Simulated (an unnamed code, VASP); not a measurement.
# Cross-check of MoS2 between VASP and the unnamed code, part 2 of 2

Wanted: the spread between two codes on one cell, functional and k mesh. The cell is taken from a series of runs on this material, whose earlier steps may have relaxed, scaled, displaced or heated it; both programs get it as it stands.

VASP 6.6.1 and the unnamed code.

So far: Set-up; VASP: zone-centre phonons, PBEsol.

## (3) the unnamed code: zone-centre phonons, PBEsol

Level of this step: the unnamed code beside VASP: Kohn-Sham DFT, plane waves, PBEsol (unnamed code).

The unnamed code runs on its PAW soft_1 files.

The same cell, functional and mesh now go to the unnamed code, which takes its cutoff from its data sets.

Contents of input.yaml:

```yaml
crystal:
  lattice:
    - [3.1406000642, 0.0, 0.0]
    - [-1.5703000321, 2.6654426499, 0.0]
    - [0.0, 0.0, 30.0]
  atoms:
    - { symbol: Mo, position: [0.3324740884, 0.6649481769, 0.3333333333] }
    - { symbol: S, position: [0.6670962891, 0.3341925783, 0.3856469332] }
    - { symbol: S, position: [0.6670962891, 0.3341925783, 0.2810197335] }
  periodic: [true, true, false]
kpoints:
  mp_grid: { grid: [12, 12, 1] }
hamiltonian:
  xc: pbesol
  pseudopotentials: { kind: paw, paw: { folder: soft_1 }, xc_functional: pbe }
scf:
  occupations: { method: fixed }
output:
  eigenvalues: true
phonons:
  method: dfpt
```

The run is started by

```sh
dft run input.yaml --threads 4 --pin off --max-ram 16384MiB --backend cpu --events-out ev --progress --plain --runs-dir out
```

Numbers of over 12 decimals in the logs are rounded to 6 here.

Log:

```text
zone centre: on kpoints.mp_grid the ground state, and the responses unless they are solved on pairs of k-points, stand on 43 of the mesh's 144 k-points, reduced under 2 symmetry operations, with k and −k counted as one. Each operation leaves every solved displacement unchanged or reverses it
Engine: dft, x86_64-unknown-linux-gnu
Pseudopotentials: kind: paw
Pseudopotential: Mo, paw, valence charge 14, recommended cutoff 420 eV (normal), soft_1/Mo.paw
Pseudopotential: S, paw, valence charge 6, recommended cutoff 420 eV (normal), soft_1/S.paw
Functional definition: PBEsol
  exchange = pbesol_x
  correlation = pbesol_c
Crystal: 3 atoms, lattice volume = 251.133 Å³
Basis set: ecut = 420 eV, 4881 PW (Γ), exchange–correlation on 48×48×432 points (8 copies of the dense FFT grid, shifted against one another)
Bands: 17, of which v1, the nominal top of the filled ones, is band 13 counted from 1 (12 counted from 0)
Symmetry: 4 space group operations
k-points: 43 of 144 (irreducible under 2 space group operations, time reversal used)
Non-local potential: Mo, projectors of the file, l = 0: 3, l = 1: 2, l = 2: 2, l = 3: 1
Non-local potential: S, projectors of the file, l = 0: 2, l = 1: 2, l = 2: 1
PAW form: soft (Blöchl's): semilocal exchange-correlation on the pseudo side does not see the compensation charge
PAW frozen core: Mo, regenerated for the run's functional, and the local potential with it (the file was generated under x = pbe(κ = 0.804, μ = 0.219515), c = pbe(β = 0.066725))
PAW frozen core: S, regenerated for the run's functional, and the local potential with it (the file was generated under x = pbe(κ = 0.804, μ = 0.219515), c = pbe(β = 0.066725))
PAW one-centre angular grid: Mo, 590 points (default); XC on 64 Gauss nodes
PAW one-centre angular grid: S, 110 points (default); XC on 64 Gauss nodes
Initial density: superposition of atomic densities (neutral atoms: chi_scale 0, normalization atom)
Initial wavefunctions: pseudopotential atomic-orbital guess
Functional: x = pbesol(κ = 0.804, μ = 0.123457), c = pbesol(β = 0.046)
SCF iter   1: F=—  HF=-6671.541841 eV  |F-HF|=—  |Δ(HF+E_count)|=         —  Δρ=3.91e-2  dr2=5.47e0  ethr=3.10e-3  ⟨swp⟩=7.5  Hψ=5356  notcnv=0  defer=61
preconditioner: auto → none  [insulator: Δε(μ)=1.810 eV  Ē_g=9.066 eV  n_scr=16 (ndim 8)  ℏωp=9.9 eV  f_vac=0.758  ε∞_Penn≈2.2]
SCF iter   2: F=—  HF=-6672.347539 eV  |F-HF|=—  |Δ(HF+E_count)|=   8.06e-1  Δρ=4.87e-2  dr2=1.70e1  ethr=3.10e-3  ⟨swp⟩=5.7  Hψ=2933  notcnv=0  defer=80  recentre
SCF iter   3: F=—  HF=-6670.475889 eV  |F-HF|=—  |Δ(HF+E_count)|=    1.87e0  Δρ=2.05e-2  dr2=1.66e0  ethr=3.10e-3  ⟨swp⟩=6.0  Hψ=2754  notcnv=0  defer=71
SCF iter   4: F=—  HF=-6670.165805 eV  |F-HF|=—  |Δ(HF+E_count)|=   3.10e-1  Δρ=5.48e-3  dr2=3.33e-2  ethr=3.10e-3  ⟨swp⟩=4.1  Hψ=2032  notcnv=0  defer=73
SCF iter   5: F=—  HF=-6670.160969 eV  |F-HF|=—  |Δ(HF+E_count)|=   4.84e-3  Δρ=1.72e-3  dr2=1.34e-2  ethr=1.28e-4  ⟨swp⟩=4.1  Hψ=1855  notcnv=0  defer=86
SCF iter   6: F=—  HF=-6670.158562 eV  |F-HF|=—  |Δ(HF+E_count)|=   2.41e-3  Δρ=2.50e-4  dr2=1.09e-4  ethr=5.15e-5  ⟨swp⟩=3.6  Hψ=1492  notcnv=0  defer=86
SCF iter   7: F=—  HF=-6670.158557 eV  |F-HF|=—  |Δ(HF+E_count)|=   4.92e-6  Δρ=3.62e-5  dr2=3.28e-6  ethr=4.18e-7  ⟨swp⟩=4.1  Hψ=1944  notcnv=0  defer=86
SCF iter   8: F=—  HF=-6670.158552 eV  |F-HF|=—  |Δ(HF+E_count)|=   5.14e-6  Δρ=1.22e-5  dr2=2.76e-7  ethr=1.26e-8  ⟨swp⟩=4.0  Hψ=1801  notcnv=0  defer=86
SCF iter   9: F=—  HF=-6670.158547 eV  |F-HF|=—  |Δ(HF+E_count)|=   4.75e-6  Δρ=1.51e-6  dr2=8.94e-9  ethr=1.06e-9  ⟨swp⟩=3.4  Hψ=1473  notcnv=0  defer=84
SCF iter  10: F=-6670.158547 eV  HF=-6670.158547 eV  |F-HF|=1.36e-11  |Δ(HF+E_count)|=  3.38e-10  Δρ=2.38e-7  dr2=9.73e-11  ethr=1.00e-12  ⟨swp⟩=21.0  Hψ=10896  notcnv=0
SCF 1 converged in 10 iterations: F = -6670.158547 eV  dr2 = 9.73e-11
  greatest PAW one-centre occupation: 0.999 electrons in one spin orbital (limit 2), on the Mo atom at site 0 (counted from 0), in its partial waves of l = 0
DFPT response loops at Γ: preconditioner auto → none (the input reference at scf.mixing.eps_inf says where Resta's filter doesn't serve); β = 0.50; Broyden in place of MSR1
SCF converged after 10 iterations
Free energy (F): -6670.158547 eV
Harris-Foulkes:  -6670.158547 eV  (|F-HF|=1.36e-11)
Internal energy: -6670.158547 eV  (E = F + TS)
E sigma→0 (E₀):  -6670.158547 eV
Fermi energy:    -5.917718 eV
--- Per-component energies (eV) ---
  E_band       = -576.151739
  E_kinetic    = 636.098614
  E_local      = -46118.277820  (includes V_loc(G=0)·N_el)
  E_nonlocal   = 219.161190
  E_hartree    = 22626.345381
  E_xc         = -352.383753
  E_vxc        = -385.875853  (∫ρ·V_xc dr)
  E_paw        = -4338.710126  (= ΣΔE_a)
  E_vpaw       = -179.949182  (= ΣTr[D̂ρ^β])
  E_aug_tail   = 0.000041  (compensation charges beyond the density's cutoff)
  E_ewald      = 20657.274727
  E_core_change = 0.333199  (= ΣΔE_core)
  E_smearing   = -0.000000  (= −TS)
  E_closure    = 0.000000  (closes the sum)
  Σ components = -6670.158547   (vs F -6670.158547, Δ=0.00e0)
--- Band table (eV; the first three rows and the last of 43) ---
  k-point 0: bands = [... 9 lower, -7.9034, -7.3795, -7.2357, -6.1328, -3.0102, -2.8948, -2.8017, -2.6109]
  k-point 1: bands = [... 9 lower, -8.2968, -7.5698, -7.0141, -6.1575, -3.0732, -2.9485, -2.9360, -2.8102]
  k-point 2: bands = [... 9 lower, -8.1411, -8.0118, -6.9832, -6.3240, -3.5170, -3.2363, -3.1841, -2.3667]
  k-point 42: bands = [... 9 lower, -9.2989, -9.0088, -7.6438, -6.3721, -3.6491, -2.9324, -2.7771, -1.0404]
--- Phonons (Γ-DFPT): 6 representative perturbations + reference, on 43 of 144 k-points (Σ response iterations 29) ---
  k mesh reduced under 2 symmetry operations, with k and −k counted as one. Each operation leaves every solved displacement unchanged or reverses it
  ASR residual: 5.652e-4 → 0.000e0 eV/Å²; symmetrization residual: 1.061e-5 eV/Å²
  ASR residual per site (eV/Å²): 5.65e-4 8.67e-5 8.67e-5
  Γ frequencies (cm⁻¹): 0.00 0.00 0.00 286.77 289.16 388.16 392.20 408.94 476.31
  non-analytic LO–TO correction: not included (Born effective charges unavailable; polar crystals: no LO–TO splitting at Γ)
```

It took 28 s on 4 threads of Intel Xeon Platinum 8488C (Sapphire Rapids), shared host; peak memory 1.1 GiB.

## (4) Differences

Known differences besides the potentials themselves: fixed occupations in the unnamed code, narrow Gaussian smearing in VASP; the unnamed code cuts the interaction across the vacuum, VASP repeats the sheet with a dipole correction; the cutoff is 420 eV in the unnamed code and 500 eV in VASP; the unnamed code makes its cores anew for this functional, VASP keeps those of its PBE data sets. Total energies have different zeros and are not compared.

Both answers:

| quantity | unnamed code | VASP | difference |
| --- | --- | --- | --- |
| optical mode 1 (cm⁻¹) | 286.8 | 286.3 | +0.18 % |
| optical mode 2 (cm⁻¹) | 289.2 | 288.7 | +0.16 % |
| optical mode 3 (cm⁻¹) | 388.2 | 387.9 | +0.06 % |
| optical mode 4 (cm⁻¹) | 392.2 | 391.9 | +0.09 % |
| optical mode 5 (cm⁻¹) | 408.9 | 408.3 | +0.16 % |
| optical mode 6 (cm⁻¹) | 476.3 | 476.4 | -0.01 % |

Modes are paired by rising frequency and degeneracy, not by their patterns, so a pair may still set unlike modes beside each other.

## (5) What came out

| Quantity | Value |
| --- | --- |
| r.m.s. difference of the optical zone-centre modes, each program's sorted by frequency (zone-centre phonons, PBEsol) | 0.42 cm⁻¹ |

In words: The r.m.s. difference of the optical zone-centre modes, each program's sorted by frequency is 0.42 cm⁻¹ (zone-centre phonons, PBEsol). How closely two codes agree says nothing of how well the functional describes the real material.

[Lines on the potential files, build, host, timing and source positions are cut from VASP's logs without a mark.]

[Logs are printed without paths, hosts, clocks, repeated set-up lines and the standing remarks that a program may print on its own settings, such as how far it seeks lower states.]

[Hosts, paths, dates, database ids (printed as entryN), source tags and the programs' standing remarks are cut or masked in the printed files.]
